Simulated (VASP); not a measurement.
A convergence study with VASP on BN (zinc blende): one setting is varied, all else stays as given below, so the limit is that of these other settings. ε∞ is the independent-particle value.

```xyz
2
Lattice="0.0000 1.8075 1.8075 1.8075 0.0000 1.8075 1.8075 1.8075 0.0000" Properties=species:S:1:pos:R:3 pbc="T T T"
B      0.0000     0.0000     0.0000
N      0.9038     0.9038     0.9038
```

Level of theory: PBEsol GGA, VASP's PBE PAW potentials (set 64) (plane waves; VASP). The tightest run used: 700 eV cut-off, 10×10×10 Γ-centred mesh, Gaussian smearing of 0.050 eV, potentials B N.

Question: The settings run are NBANDS = 5; NBANDS = 6; NBANDS = 8; NBANDS = 12; NBANDS = 20; NBANDS = 36; NBANDS = 68; NBANDS = 132. From which on does the mean ε∞ stay within 0.05  of the tightest run?

Answer: From NBANDS = 12 on: it is off by 0.05 there and by no more than 0.05 in any finer run, while NBANDS = 8 is off by 0.23.
```
setting       mean ε∞  bands  difference judged ()
------------  -------  -----  --------------------
NBANDS = 5       3.00      5                  1.77
NBANDS = 6       3.88      6                  0.89
NBANDS = 8       4.54      8                  0.23
NBANDS = 12      4.73     12                  0.05
NBANDS = 20      4.76     20                  0.01
NBANDS = 36      4.77     36                  0.00
NBANDS = 68      4.77     68                  0.00
NBANDS = 132     4.77    132                  0.00
```

The compound is BN in the zinc blende structure. The cell was not relaxed at this level.
